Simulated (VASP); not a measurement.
# CBrClF₂: constrained RPA: how the levels kept from screening move one pair's Coulomb integrals

CBrClF₂, molecule in box, 5 atoms in the cell. PBE, constrained RPA for the effective Coulomb interaction; PAW potentials F_GW, C_GW, Cl_GW, Br_GW (PBE set).

Room added around the molecule (Å): 8; Target states: HOMO and LUMO; Empty bands asked for: 325; Cutoff of the response function (eV): 80.

## Input

INCAR.step1:
```
ENCUT = 490
PREC = Accurate
ISMEAR = -1
SIGMA = 0.02
LASPH = True
EDIFF = 1E-7
GGA = PE
ALGO = Normal
NELM = 150
LWAVE = True
LCHARG = False
```

INCAR.step2, as INCAR.step1 but for:
```
- NELM = 150
+ NELM = 40
+ NELMIN = 12
+ NBANDS = 341
+ LOPTICS = True
```

INCAR.step3:
```
ENCUT = 490
PREC = Accurate
ISMEAR = -1
SIGMA = 0.02
LASPH = True
GGA = PE
ALGO = CRPA
NBANDS = 344
ENCUTGW = 80
PRECFOCK = Fast
LOCALIZED_BASIS = BLOCH
LWAVE = False
LCHARG = False
NTARGET_STATES = 16 17
```

INCAR.step4, as INCAR.step3 but for:
```
+ NCRPA_BANDS = 16 17
```

INCAR.step5 to INCAR.step6 change the same tag again: NCRPA_BANDS = 15 16 17 18, 14 15 16 17 18 19.

KPOINTS:
```
k-points
0
Gamma
  1 1 1
```

POSCAR:
```
CBrClF2
1.0
    9.9300000000      0.0000000000      0.0000000000
    0.0000000000     10.5500000000      0.0000000000
    0.0000000000      0.0000000000     10.3100000000
F C Cl Br
2 1 1 1
Direct
    0.4026636500      0.4663649300      0.6118040800
    0.5973363500      0.3789431200      0.5999030100
    0.5124018100      0.4557583000      0.5394471400
    0.4696022100      0.3909715600      0.3881959200
    0.5950000000      0.6210568800      0.5213288000
```

Commands (each step's output is kept before the next begins):
```
cat potpaw_PBE.64/F_GW/POTCAR potpaw_PBE.64/C_GW/POTCAR potpaw_PBE.64/Cl_GW/POTCAR potpaw_PBE.64/Br_GW/POTCAR > POTCAR
cp INCAR.step1 INCAR
mpirun -np 4 vasp_std > vasp.out
cp INCAR.step2 INCAR
mpirun -np 4 vasp_std > vasp.out
cp INCAR.step3 INCAR
mpirun -np 4 vasp_std > vasp.out
rm WFULL*.tmp
cp INCAR.step4 INCAR
mpirun -np 4 vasp_std > vasp.out
rm WFULL*.tmp
cp INCAR.step5 INCAR
mpirun -np 4 vasp_std > vasp.out
rm WFULL*.tmp
cp INCAR.step6 INCAR
mpirun -np 4 vasp_std > vasp.out
```

## Result

- Smallest screened Coulomb mean in the table (eV): 7.04
- Largest (eV): 7.05

The same integrals with different levels kept from screening:

| Transitions left out of the screening | Number of target states | Screened Coulomb mean (eV) | Screened exchange between states (eV) | Bare exchange between states (eV) |
|---|---|---|---|---|
| nothing | 2 | 7.04 | 0.25 | 0.41 |
| HOMO and LUMO (bands 16 to 17) | 2 | 7.04 | 0.29 | 0.41 |
| HOMO-1 to LUMO+1 (bands 15 to 18) | 2 | 7.05 | 0.29 | 0.41 |
| HOMO-2 to LUMO+2 (bands 14 to 19) | 2 | 7.05 | 0.29 | 0.41 |

Target levels:

| Band | Energy (eV) | Occupation |
|---|---|---|
| 16 | -6.93 | 1.00 |
| 17 | -1.91 | 0.00 |

VASP 6.6.1 took 221 s on 4 cores (Intel Xeon Platinum 8259CL @ 2.50GHz (Skylake/Cascade Lake)), a shared host.
